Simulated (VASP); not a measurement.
Al2CdS4 (sg82): computed properties

Computed with PBEsol GGA, VASP's PBE PAW potentials (set 64) (plane waves; VASP 6.6.1).

* **space group**: I-4 (82)
* **cell**: a = 5.5159 Å, b = 5.5159 Å, c = 10.1446 Å, α = 90.00°, β = 90.00°, γ = 90.00°
* **volume per atom**: 22.05 Å^3/atom
* **band gap (over mesh and band path)**: 2.86 eV
* **smallest direct gap (over mesh and band path)**: 2.88 eV
* **density**: 3.17 g/cm³

Space group I-4 (No. 82); a = b = 5.5159 Å, c = 10.1446 Å, α = β = γ = 90.00°

```json
[
 {"atom": "Al", "site": "2b", "symmetry": "-4..", "x": "0.0000", "y": "0.0000", "z": "0.5000"},
 {"atom": "Al", "site": "2d", "symmetry": "-4..", "x": "0.5000", "y": "0.0000", "z": "0.2500"},
 {"atom": "Cd", "site": "2a", "symmetry": "-4..", "x": "0.0000", "y": "0.0000", "z": "0.0000"},
 {"atom": "S", "site": "8g", "symmetry": "1", "x": "0.2306", "y": "0.2282", "z": "0.3634"}
]
```
(The calculation used a cell of 7 atoms; values per cell refer to that cell.)

The compound is Al2CdS4 in the sg82 structure. It was relaxed first. Symmetry was kept, so distortions that lower it aren't found.
